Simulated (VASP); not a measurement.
# A VASP 6.6.1 single-point calculation on SnO

INCAR

```
LCHARG = .FALSE.
NBANDS = 17
LWAVE = .FALSE.
NELM = 93
NSW = 0
EDIFF = 1E-8
SIGMA = 0.02
IBRION = -1
ISIF = 2
GGA = PE
LASPH = .TRUE.
ISYM = 3
ISMEAR = -1
ENCUT = 520
PREC = Accurate
LREAL = .FALSE.
```

KPOINTS

```
KPOINTS created by Atomic Simulation Environment
0
Gamma
8 8 8
0 0 0
```

POSCAR

```
Sn O
 1.0000000000000000
     0.0000000000000000    2.7082147309000000    2.7082147309000000
     2.8436254673999999    0.0000000000000000    2.7082147309000000
     2.8436254673999999    2.7082147309000000    0.0000000000000000
 Sn  O
   1   1
Cartesian
  0.0000000000000000  0.0000000000000000  0.0000000000000000
  1.4218127336999999  1.3541073654500000  1.3541073654500000
```

The recommended PBE PAW datasets give the neutral cell 20 valence electrons.

Command

```
mpirun -np 1 vasp_std
```

Task: How does this run end, and what does it give?

Result: VASP stopped with an error.

OSZICAR

```
N       E                     dE             d eps       ncg     rms          rms(c)
DAV:   1     0.152984400948E+03    0.15298E+03   -0.10342E+04  2051   0.161E+03
DAV:   2     0.354534219610E+01   -0.14944E+03   -0.14289E+03  2223   0.386E+02
DAV:   3    -0.123270983726E+02   -0.15872E+02   -0.15769E+02  2346   0.111E+02
DAV:   4    -0.126940691105E+02   -0.36697E+00   -0.36673E+00  2445   0.185E+01
DAV:   5    -0.127045153713E+02   -0.10446E-01   -0.10446E-01  2753   0.297E+00
```

Standard output (part)

```
POSCAR found type information on POSCAR SnO
 POSCAR found :  2 types and       2 ions
 LDA part: xc-table for (Slater+PW92), standard interpolation
 POSCAR, INCAR and KPOINTS ok, starting setup
 WAVECAR not read
 entering main loop
|                     _     ____    _    _    _____     _                     |
|                    | |   | |_) | | |  | | | |  __    | |                    |
|                    |_|   |  _ <  | |  | | | | |_ |   |_|                    |
|                     _    | |_) | | |__| | | |__| |    _                     |
|     internal error in CHECK_FULL_KPOINTS: KPOINTS_FULL not properly         |
|     initialised                                                             |
|     If you are not a developer, you should not encounter this problem.      |
|     Please submit a bug report.                                             |
```

Run time: the VASP run behind this (2 atoms in its input) lasted 14 s of wall time on one MPI rank of Intel Xeon Platinum 8488C. The host was shared with other jobs, which can slow a run.
